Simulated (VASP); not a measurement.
# PrTe (Fm-3m) in VASP: single point with PBE+U

Aim: the single point of PrTe with PBE+U.

Everything below comes from runs of VASP 6.6.1. Logs are shortened: lines on timing, memory, paths and dates and some standing lists are left out, and cuts for length are marked.

## Step 1: The crystal as given

Symmetry: Fm-3m, No. 225, cubic system. The conventional cell has a = 6.317 Å, b = 6.317 Å, c = 6.317 Å, α = 90.00°, β = 90.00°, γ = 90.00°. Pr (site symmetry m-3m) is surrounded by 6 Te at 3.16 Å. Te (site symmetry m-3m) has 6 Pr at 3.16 Å as nearest neighbours.

The cell comes from a database or a generator and needn't be the stable form of this composition.

## Step 2: Single point, PBE+U

Input file INCAR:

```
  PREC = Accurate
  ENCUT = 520
  EDIFF = 1E-6
  ISMEAR = 0
  SIGMA = 0.05
  LREAL = False
  LASPH = True
  NELM = 150
  ALGO = Normal
  ISIF = 2
  LWAVE = False
  LCHARG = True
  LMAXMIX = 6
  LDAU = True
  LDAUTYPE = 2
  LDAUL = 3 -1
  LDAUU = 5 0
  LDAUJ = 0 0
  LDAUPRINT = 1
  GGA = PE
  LELF = True
  LVHAR = True
  NBANDS = 27
```

Input file KPOINTS:

```
Automatic mesh
0
Gamma
  5 5 5
```

Input file POSCAR:

```
PrTe
1.0
    0.0000000000      3.1586008300      3.1586008300
    3.1586008300      0.0000000000      3.1586008300
    6.3172016600      6.3172016600      0.0000000000
Pr Te
2 2
Direct
    0.5000000000      0.5000000000      0.2500000000
    0.5000000000      0.5000000000      0.7500000000
    0.0000000000      0.0000000000      0.0000000000
    0.0000000000      0.0000000000      0.5000000000
```

Potentials or basis: VASP PAW PBE potentials, release 64 (Pr, Te).

Started as:

```
$ cat potpaw_PBE.64/Pr/POTCAR potpaw_PBE.64/Te/POTCAR > POTCAR
$ mpirun -np 1 vasp_std > vasp.out
```

OUTCAR:

```text
PREC = Accurate
   ENCUT = 520
   EDIFF = 1E-6
   ISMEAR = 0
   LREAL = False
   LASPH = True
   NELM = 150
   ISIF = 2
   GGA = PE

 ion  position               nearest neighbor table
   1  0.500  0.500  0.250-   3 3.16   3 3.16   4 3.16   3 3.16   4 3.16   4 3.16
   2  0.500  0.500  0.750-   4 3.16   3 3.16   4 3.16   3 3.16   4 3.16   3 3.16
   3  0.000  0.000  0.000-   2 3.16   1 3.16   2 3.16   1 3.16   2 3.16   1 3.16
   4  0.000  0.000  0.500-   1 3.16   1 3.16   2 3.16   1 3.16   2 3.16   2 3.16

  LATTYP: Found a trigonal (rhomboedric) cell.
 ALAT       =     7.7369603346
 COS(alpha) =     0.8333333333

  Lattice vectors:

 A1 = (   6.3172016600,   3.1586008300,  -3.1586008300)
 A2 = (   3.1586008300,   3.1586008300,  -6.3172016600)
 A3 = (   3.1586008300,   6.3172016600,  -3.1586008300)

Analysis of symmetry for initial positions (statically):
=====================================================================
 Subroutine PRICEL returns following result:

  LATTYP: Found a face centered cubic cell.
 ALAT       =     6.3172016600

  Lattice vectors:

 A1 = (   0.0000000000,   3.1586008300,   3.1586008300)
 A2 = (   3.1586008300,   0.0000000000,   3.1586008300)
 A3 = (   3.1586008300,   3.1586008300,   0.0000000000)

   2 primitive cells build up your supercell.

 Routine SETGRP: Setting up the symmetry group for a
 trigonal (rhombohedral) supercell.

 Subroutine GETGRP returns: Found 12 space group operations
 (whereof 12 operations were pure point group operations)
 out of a pool of 12 trial point group operations.

The static configuration has the point symmetry D_3d.

Analysis of symmetry for dynamics (positions and initial velocities):
=====================================================================
 Subroutine PRICEL returns following result:

  LATTYP: Found a face centered cubic cell.
 ALAT       =     6.3172016600

  Lattice vectors:

 A1 = (   0.0000000000,   3.1586008300,   3.1586008300)
 A2 = (   3.1586008300,   0.0000000000,   3.1586008300)
 A3 = (   3.1586008300,   3.1586008300,   0.0000000000)

   2 primitive cells build up your supercell.

 Routine SETGRP: Setting up the symmetry group for a
 trigonal (rhombohedral) supercell.

 Subroutine GETGRP returns: Found 12 space group operations
 (whereof 12 operations were pure point group operations)
 out of a pool of 12 trial point group operations.
[... 172 lines left out ...]
  o =  0.3341  v =  0.0000  0.0000  0.0000  0.0000  0.0000  0.0000  0.0000 -0.6453  0.0000 -0.4999  0.4096  0.2349  0.0179 -0.3325      0.0000  0.0000  0.0000  0.0000  0.0000  0.0000  0.0000  0.0000  0.0000  0.0000  0.0000  0.0000  0.0000  0.0000
  o =  0.3341  v = -0.6453  0.0000 -0.4999  0.4096  0.2349  0.0179 -0.3325  0.0000  0.0000  0.0000  0.0000  0.0000  0.0000  0.0000      0.0000  0.0000  0.0000  0.0000  0.0000  0.0000  0.0000  0.0000  0.0000  0.0000  0.0000  0.0000  0.0000  0.0000
  o =  0.3341  v =  0.0000  0.0000  0.0000  0.0000  0.0000  0.0000  0.0000 -0.0140  0.0000  0.0153 -0.7061  0.4415  0.0104 -0.5532      0.0000  0.0000  0.0000  0.0000  0.0000  0.0000  0.0000  0.0000  0.0000  0.0000  0.0000  0.0000  0.0000  0.0000
  o =  0.3341  v = -0.0140  0.0000  0.0153 -0.7061  0.4415  0.0104 -0.5532  0.0000  0.0000  0.0000  0.0000  0.0000  0.0000  0.0000      0.0000  0.0000  0.0000  0.0000  0.0000  0.0000  0.0000  0.0000  0.0000  0.0000  0.0000  0.0000  0.0000  0.0000
  o =  0.3375  v = -0.4563 -0.0216 -0.3535 -0.5772 -0.3535  0.0000  0.4563  0.0000  0.0000  0.0000  0.0000  0.0000  0.0000  0.0000      0.0000  0.0000  0.0000  0.0000  0.0000  0.0000  0.0000  0.0000  0.0000  0.0000  0.0000  0.0000  0.0000  0.0000
  o =  0.3375  v =  0.0000  0.0000  0.0000  0.0000  0.0000  0.0000  0.0000 -0.4563 -0.0216 -0.3535 -0.5772 -0.3535  0.0000  0.4563      0.0000  0.0000  0.0000  0.0000  0.0000  0.0000  0.0000  0.0000  0.0000  0.0000  0.0000  0.0000  0.0000  0.0000

atom =   2  type =  1  l = 3

 onsite density matrix

spin component  1

  0.2109  0.0033  0.1602  0.0039  0.0017 -0.0039  0.0039
  0.0033  0.0077  0.0025  0.0041  0.0025 -0.0000 -0.0033
  0.1602  0.0025  0.1282 -0.0031  0.0052 -0.0029 -0.0017
  0.0039  0.0041 -0.0031  0.3350 -0.0031 -0.0000 -0.0039
  0.0017  0.0025  0.0052 -0.0031  0.1282  0.0029 -0.1602
 -0.0039 -0.0000 -0.0029 -0.0000  0.0029  0.0040 -0.0039
  0.0039 -0.0033 -0.0017 -0.0039 -0.1602 -0.0039  0.2109

spin component  2

  0.2109  0.0033  0.1602  0.0039  0.0017 -0.0039  0.0039
  0.0033  0.0077  0.0025  0.0041  0.0025 -0.0000 -0.0033
  0.1602  0.0025  0.1282 -0.0031  0.0052 -0.0029 -0.0017
  0.0039  0.0041 -0.0031  0.3350 -0.0031 -0.0000 -0.0039
  0.0017  0.0025  0.0052 -0.0031  0.1282  0.0029 -0.1602
 -0.0039 -0.0000 -0.0029 -0.0000  0.0029  0.0040 -0.0039
  0.0039 -0.0033 -0.0017 -0.0039 -0.1602 -0.0039  0.2109

 occupancies and eigenvectors

  o =  0.0039  v =  0.3536 -0.0000 -0.4564 -0.0000  0.4564  0.5774  0.3536  0.0000  0.0000  0.0000  0.0000  0.0000  0.0000  0.0000      0.0000  0.0000  0.0000  0.0000  0.0000  0.0000  0.0000  0.0000  0.0000  0.0000  0.0000  0.0000  0.0000  0.0000
  o =  0.0039  v =  0.0000  0.0000  0.0000  0.0000  0.0000  0.0000  0.0000  0.3536 -0.0000 -0.4564 -0.0000  0.4564  0.5774  0.3536      0.0000  0.0000  0.0000  0.0000  0.0000  0.0000  0.0000  0.0000  0.0000  0.0000  0.0000  0.0000  0.0000  0.0000
  o =  0.0039  v = -0.4389 -0.0000  0.5494  0.0207  0.5555 -0.0075  0.4432  0.0000  0.0000  0.0000  0.0000  0.0000  0.0000  0.0000      0.0000  0.0000  0.0000  0.0000  0.0000  0.0000  0.0000  0.0000  0.0000  0.0000  0.0000  0.0000  0.0000  0.0000
  o =  0.0039  v =  0.0000  0.0000  0.0000  0.0000  0.0000  0.0000  0.0000 -0.4389 -0.0000  0.5494  0.0207  0.5555 -0.0075  0.4432      0.0000  0.0000  0.0000  0.0000  0.0000  0.0000  0.0000  0.0000  0.0000  0.0000  0.0000  0.0000  0.0000  0.0000
  o =  0.0039  v =  0.2398 -0.0000 -0.3387 -0.0002  0.3285 -0.8162  0.2317  0.0000  0.0000  0.0000  0.0000  0.0000  0.0000  0.0000      0.0000  0.0000  0.0000  0.0000  0.0000  0.0000  0.0000  0.0000  0.0000  0.0000  0.0000  0.0000  0.0000  0.0000
  o =  0.0039  v =  0.0000  0.0000  0.0000  0.0000  0.0000  0.0000  0.0000  0.2398 -0.0000 -0.3387 -0.0002  0.3285 -0.8162  0.2317      0.0000  0.0000  0.0000  0.0000  0.0000  0.0000  0.0000  0.0000  0.0000  0.0000  0.0000  0.0000  0.0000  0.0000
  o =  0.0076  v =  0.0000  0.0000  0.0000  0.0000  0.0000  0.0000  0.0000 -0.0099  0.9998 -0.0077 -0.0125 -0.0077 -0.0000  0.0099      0.0000  0.0000  0.0000  0.0000  0.0000  0.0000  0.0000  0.0000  0.0000  0.0000  0.0000  0.0000  0.0000  0.0000
  o =  0.0076  v = -0.0099  0.9998 -0.0077 -0.0125 -0.0077 -0.0000  0.0099  0.0000  0.0000  0.0000  0.0000  0.0000  0.0000  0.0000      0.0000  0.0000  0.0000  0.0000  0.0000  0.0000  0.0000  0.0000  0.0000  0.0000  0.0000  0.0000  0.0000  0.0000
  o =  0.3341  v =  0.0000  0.0000  0.0000  0.0000  0.0000  0.0000  0.0000 -0.6433  0.0000 -0.4956  0.3348  0.2790  0.0189 -0.3876      0.0000  0.0000  0.0000  0.0000  0.0000  0.0000  0.0000  0.0000  0.0000  0.0000  0.0000  0.0000  0.0000  0.0000
  o =  0.3341  v = -0.6433  0.0000 -0.4956  0.3348  0.2790  0.0189 -0.3876  0.0000  0.0000  0.0000  0.0000  0.0000  0.0000  0.0000      0.0000  0.0000  0.0000  0.0000  0.0000  0.0000  0.0000  0.0000  0.0000  0.0000  0.0000  0.0000  0.0000  0.0000
  o =  0.3341  v = -0.0525 -0.0000 -0.0666  0.7444 -0.4150 -0.0085  0.5161  0.0000  0.0000  0.0000  0.0000  0.0000  0.0000  0.0000      0.0000  0.0000  0.0000  0.0000  0.0000  0.0000  0.0000  0.0000  0.0000  0.0000  0.0000  0.0000  0.0000  0.0000
  o =  0.3341  v =  0.0000  0.0000  0.0000  0.0000  0.0000  0.0000  0.0000 -0.0525 -0.0000 -0.0666  0.7444 -0.4150 -0.0085  0.5161      0.0000  0.0000  0.0000  0.0000  0.0000  0.0000  0.0000  0.0000  0.0000  0.0000  0.0000  0.0000  0.0000  0.0000
  o =  0.3375  v =  0.0000  0.0000  0.0000  0.0000  0.0000  0.0000  0.0000 -0.4563 -0.0216 -0.3535 -0.5772 -0.3535  0.0000  0.4563      0.0000  0.0000  0.0000  0.0000  0.0000  0.0000  0.0000  0.0000  0.0000  0.0000  0.0000  0.0000  0.0000  0.0000
  o =  0.3375  v = -0.4563 -0.0216 -0.3535 -0.5772 -0.3535  0.0000  0.4563  0.0000  0.0000  0.0000  0.0000  0.0000  0.0000  0.0000      0.0000  0.0000  0.0000  0.0000  0.0000  0.0000  0.0000  0.0000  0.0000  0.0000  0.0000  0.0000  0.0000  0.0000

 number of electron      37.9999999 magnetization

 Free energy of the ion-electron system (eV)
  ---------------------------------------------------
  ext. energy  EPLUGINS =         0.00000000
  ---------------------------------------------------
  free energy    TOTEN  =       -14.28519997 eV

  energy without entropy =      -14.23390987  energy(sigma->0) =      -14.25955492

 E-fermi :   7.4795     XC(G=0):  -9.8789

 val. band max:        7.4778937918   @ k =   0.4000   0.2000   0.0000
 cond. band min:       7.4808931750   @ k =   0.4000   0.4000   0.2000
 fundamental gap:      0.0029993832
 Fermi energy:         7.4795163015

 k-point     1 :       0.0000    0.0000    0.0000
  band No.  band energies     occupation
      1     -29.3102      2.00000
      2     -29.2948      2.00000
      3     -11.6285      2.00000
      4     -11.2813      2.00000
      5     -11.2813      2.00000
      6     -11.2773      2.00000
[... 559 lines left out ...]
     26       8.7659      0.00000
     27       8.8541      0.00000

------------------------ aborting loop because EDIFF is reached ----------------------------------------

  FORCE on cell =-STRESS in cart. coord.  units (eV):
  Direction    XX          YY          ZZ          XY          YZ          ZX
  --------------------------------------------------------------------------------------
  -------------------------------------------------------------------------------------
  Total       -0.5418855     -0.5418855     -0.5418855      0.0470906     -0.0470906     -0.0470906
  in kB       -6.8876944     -6.8876944     -6.8876944      0.5985504     -0.5985504     -0.5985504
  external PRESSURE =      -6.8876944 kB  Pullay stress =       0.0000000 kB

 VOLUME and BASIS-vectors are now :
 -----------------------------------------------------------------------------
  energy-cutoff  :      520.00
  volume of cell :      126.05
      direct lattice vectors                 reciprocal lattice vectors
     0.000000000  3.158600830  3.158600830    -0.158297939  0.158297939  0.158297939
     3.158600830  0.000000000  3.158600830     0.158297939 -0.158297939  0.158297939
     6.317201660  6.317201660  0.000000000     0.079148969  0.079148969 -0.079148969

 POSITION                                       TOTAL-FORCE (eV/Angst)
 -----------------------------------------------------------------------------------
      3.15860      3.15860      3.15860        -0.000000      0.000000     -0.000000
      6.31720      6.31720      3.15860         0.000000      0.000000      0.000000
      0.00000      0.00000      0.00000         0.000000      0.000000      0.000000
      3.15860      3.15860      0.00000        -0.000000     -0.000000      0.000000
 -----------------------------------------------------------------------------------
    total drift:                                0.000000      0.000000      0.000000

  FREE ENERGIE OF THE ION-ELECTRON SYSTEM (eV)
  ---------------------------------------------------
  free  energy   TOTEN  =       -14.2851999661 eV

  energy  without entropy=      -14.2339098671  energy(sigma->0) =      -14.25955492
```

Wall time 6.8 min (1 thread of Intel Xeon Platinum 8488C (Sapphire Rapids), shared host); peak memory 0.31 GiB.

What came out:

- Free energy: -14.2852 eV
- Pressure: -0.7 GPa
- Band gap on the k mesh: none (metal or under the smearing width)

Eigenvalues of the final occupation matrices:
```csv
site,spin,trace,eigenvalues
site 1 f,1,1.02,0.00 0.00 0.00 0.01 0.33 0.33 0.34
site 1 f,2,1.02,0.00 0.00 0.00 0.01 0.33 0.33 0.34
site 2 f,1,1.02,0.00 0.00 0.00 0.01 0.33 0.33 0.34
site 2 f,2,1.02,0.00 0.00 0.00 0.01 0.33 0.33 0.34
```

Caveat: the run breaks the cell's symmetry a little; U without spin polarisation on a metal has little footing. Spin polarisation is off, so any magnetic state and its effect on volume and gap are missing.
